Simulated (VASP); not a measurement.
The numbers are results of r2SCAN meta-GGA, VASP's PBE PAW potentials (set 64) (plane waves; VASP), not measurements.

VASP input:

POSCAR:
```
ZnF2
1
    4.7062895788     0.0000000000     0.0000000000
    0.0000000000     4.7062895788     0.0000000000
    0.0000000000     0.0000000000     3.1341221045
Zn F
2 4
Direct
  0.0000000000   0.0000000000   0.0000000000
  0.5000000000   0.5000000000   0.5000000000
  0.3030000000   0.3030000000   0.0000000000
  0.8030000000   0.1970000000   0.5000000000
  0.1970000000   0.8030000000   0.5000000000
  0.6970000000   0.6970000000   0.0000000000
```

### INCAR
```
NELMIN = 4
ISMEAR = 0   ! Gaussian
IBRION = 2   ! conjugate gradients
LMIXTAU = T
NELM = 100   ! most electronic steps
NSW = 20
LASPH = T   ! aspherical one-centre terms
LREAL = F   ! projection in real space or not
LMAXMIX = 4
PREC = Normal
EDIFF = 1E-5
EDIFFG = -0.03
SYSTEM = ZnF2
LWAVE = F
ISIF = 2   ! forces and stress, cell fixed
ENCUT = 450   ! plane-wave cut-off (eV)
METAGGA = R2SCAN
ALGO = Normal
SIGMA = 0.05
LCHARG = F
```

KPOINTS:
```
kpoints
0
G
  6 6 9
```

POTCAR, in this order: Zn F (PBE.64 set). Program: vasp_std.

The run wrote:

**OSZICAR**
```
       N       E                     dE             d eps       ncg     rms          rms(c)
DAV:   1     0.547565520501E+03    0.54757E+03   -0.26032E+04  3116   0.210E+03
DAV:   2     0.246563854259E+01   -0.54510E+03   -0.52310E+03  3493   0.516E+02
DAV:   3    -0.590020697952E+02   -0.61468E+02   -0.61147E+02  3625   0.189E+02
DAV:   4    -0.601850744525E+02   -0.11830E+01   -0.11823E+01  3527   0.286E+01
DAV:   5    -0.601948336852E+02   -0.97592E-02   -0.97585E-02  3611   0.251E+00    0.141E+01
DAV:   6    -0.487392182646E+02    0.11456E+02   -0.38842E+00  3982   0.451E+01    0.100E+01
DAV:   7    -0.451365830251E+02    0.36026E+01   -0.37616E+00  4272   0.214E+01    0.443E+00
DAV:   8    -0.525723443783E+02   -0.74358E+01   -0.22420E+00  4130   0.344E+01    0.154E+00
DAV:   9    -0.447104257482E+02    0.78619E+01   -0.13495E+00  3768   0.240E+01    0.131E+00
DAV:  10    -0.455682893888E+02   -0.85786E+00   -0.49059E-01  3114   0.571E+00    0.479E-01
DAV:  11    -0.455571634969E+02    0.11126E-01   -0.11214E-02  4266   0.235E+00    0.251E-01
DAV:  12    -0.456444318597E+02   -0.87268E-01   -0.16892E-02  3360   0.150E+00    0.173E-01
DAV:  13    -0.456735704134E+02   -0.29139E-01   -0.12693E-02  4409   0.241E+00    0.817E-02
DAV:  14    -0.456789238159E+02   -0.53534E-02   -0.33907E-03  3513   0.534E-01    0.884E-02
DAV:  15    -0.456793493380E+02   -0.42552E-03   -0.54136E-04  3317   0.426E-01    0.160E-01
DAV:  16    -0.456787660045E+02    0.58333E-03   -0.16034E-03  3658   0.735E-01    0.398E-02
DAV:  17    -0.456800098662E+02   -0.12439E-02   -0.28998E-04  3333   0.225E-01    0.119E-02
DAV:  18    -0.456800779385E+02   -0.68072E-04   -0.21407E-05  2772   0.402E-02    0.769E-03
DAV:  19    -0.456801247949E+02   -0.46856E-04   -0.19386E-06  1970   0.350E-02    0.724E-03
DAV:  20    -0.456801258586E+02   -0.10636E-05   -0.65431E-06  1977   0.254E-02
   1 F= -.45680126E+02 E0= -.45680126E+02  d E =-.456801E+02
```

**OUTCAR**
```
------------------------ aborting loop because EDIFF is reached ----------------------------------------
  FORCE on cell =-STRESS in cart. coord.  units (eV):
  Direction    XX          YY          ZZ          XY          YZ          ZX
  --------------------------------------------------------------------------------------
  Total       -1.0485258     -1.0485258     -0.9530256      0.0000000      0.0000000      0.0000000
  in kB      -24.2000634    -24.2000634    -21.9959112      0.0000000      0.0000000      0.0000000
  external PRESSURE =     -23.4653460 kB  Pullay stress =       0.0000000 kB
  volume of cell :       69.42
      direct lattice vectors                 reciprocal lattice vectors
     4.706289579  0.000000000  0.000000000     0.212481613  0.000000000  0.000000000
     0.000000000  4.706289579  0.000000000     0.000000000  0.212481613  0.000000000
     0.000000000  0.000000000  3.134122104     0.000000000  0.000000000  0.319068615
 POSITION                                       TOTAL-FORCE (eV/Angst)
 -----------------------------------------------------------------------------------
      0.00000      0.00000      0.00000         0.000000      0.000000     -0.000000
      2.35314      2.35314      1.56706         0.000000      0.000000     -0.000000
      1.42601      1.42601      0.00000         0.020108      0.020108     -0.000000
      3.77915      0.92714      1.56706         0.020108     -0.020108      0.000000
      0.92714      3.77915      1.56706        -0.020108      0.020108     -0.000000
      3.28028      3.28028      0.00000        -0.020108     -0.020108      0.000000
 -----------------------------------------------------------------------------------
    total drift:                                0.000000      0.000000      0.000000
  FREE ENERGIE OF THE ION-ELECTRON SYSTEM (eV)
  ---------------------------------------------------
  free  energy   TOTEN  =       -45.6801258586 eV

  energy  without entropy=      -45.6801258586  energy(sigma->0) =      -45.68012586

 reached required accuracy - stopping structural energy minimisation
```
(Selected blocks of OUTCAR.)

OUTCAR:
```
 val. band max:       -1.6441001424   @ k =   0.0000   0.0000   0.0000

 cond. band min:       2.5581270261   @ k =   0.0000   0.0000   0.0000


 Fermi energy:        -1.4376140540

 k-point     1 :       0.0000    0.0000    0.0000
  band No.  band energies     occupation
      1     -24.7459      2.00000
      2     -24.0115      2.00000
      3     -24.0115      2.00000
      4     -23.9728      2.00000
      5      -7.9121      2.00000
      6      -7.0840      2.00000
      7      -6.2924      2.00000
      8      -6.2924      2.00000
      9      -6.2423      2.00000
     10      -5.1448      2.00000
     11      -5.1448      2.00000
     12      -5.0074      2.00000
     13      -4.6695      2.00000
     14      -4.5900      2.00000
     15      -4.5506      2.00000
     16      -4.5506      2.00000
     17      -4.5045      2.00000
     18      -4.1093      2.00000
     19      -3.8113      2.00000
     20      -3.3237      2.00000
     21      -3.3237      2.00000
     22      -3.3092      2.00000
     23      -2.9797      2.00000
     24      -2.0237      2.00000
     25      -2.0237      2.00000
     26      -1.6441      2.00000
     27       2.5581      0.00000
     28       8.5819      0.00000
     29       8.7700      0.00000
     30       8.7700      0.00000
     31      12.5025      0.00000

 k-point     2 :       0.1667    0.0000    0.0000
  band No.  band energies     occupation
      1     -24.7054      2.00000
      2     -24.1003      2.00000
      3     -24.0027      2.00000
      4     -23.9394      2.00000
      5      -7.7790      2.00000
      6      -7.0379      2.00000
      7      -6.2867      2.00000
      8      -6.2819      2.00000
      9      -6.1623      2.00000
     10      -5.4033      2.00000
     11      -5.3956      2.00000
     12      -5.0679      2.00000
     13      -4.6989      2.00000
     14      -4.6503      2.00000
     15      -4.5079      2.00000
     16      -4.4088      2.00000
     17      -4.3728      2.00000
...
```

At this cut-off the stress carries a Pulay error, which pulls relaxed volumes low.

The compound is ZnF2 in the rutile structure. It was relaxed first.
